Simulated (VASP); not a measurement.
Energy against volume of LiF (rock salt). These are r2SCAN+rVV10, VASP's PBE PAW potentials (set 64) (plane waves; VASP) values and carry that method's errors.

```
V (Å³/atom)  E (eV/atom)
-----------  -----------
7.322           -5.77985
7.556           -5.78696
7.790           -5.78971
8.023           -5.78850
8.257           -5.78395
```

Q: Fit a third-order Birch-Murnaghan equation of state.

A: 
```json
{
  "volume_per_atom": "7.83 Å³/atom",
  "bulk_modulus": "86.9 GPa",
  "pressure_derivative_of_the_bulk_modulus": "3.40",
  "lattice_constant_a": "7.505 bohr"
}
```

The compound is LiF in the rock salt structure. It was relaxed first. Five points over so narrow a range of volumes fix the pressure derivative only loosely, since small numerical noise in the energies shifts it markedly; the volume and the bulk modulus are much firmer.
